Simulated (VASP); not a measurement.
A 63-atom supercell of Si (diamond) holds N on the Si site with a neighbouring Si vacancy in charge state +1. It is relaxed twice, with the total moment held at 0 and at 2 μB. All values below come from PBE GGA, VASP's PBE PAW potentials (set 64) (plane waves; VASP 6.6.1). Numerical set-up: PREC = Normal, LREAL = Auto, ISYM = 0, NELECT = 252.0, EDIFF = 1E-5, 400 eV cut-off, 1×1×1 Γ-centred mesh, Gaussian smearing of 0.050 eV, potentials Si N.

The cell is charged, with a uniform compensating background. The supercell is sampled at Γ alone, which is coarse: total energies, pressure and levels can be off, energies of defects by several tenths of an eV.

Q: Which spin state lies lower, and by how much?

A: The state with 0 μB lies lower, by 0.40 eV.

The cell is a supercell with a defect, built from Si (diamond).
